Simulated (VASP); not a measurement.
Relaxed, unreconstructed slabs of SrO (rock salt). Computed with PBEsol GGA, VASP's PBE PAW potentials (set 64) (plane waves; VASP).

Slab and bulk use different k-meshes, so the surface energy is good to a few per cent at best.

Task: Order the faces (100) [8 atoms], (110) [12 atoms] by surface energy, lowest first.

Result: (100) [8 atoms] (0.57 J/m²), (110) [12 atoms] (1.23 J/m²)

Runs of the series that failed, ran out of time, didn't relax or are held back are left out, and each face is given by its thickest slab.

The cell is a thin slab with vacuum, built from SrO (rock salt).
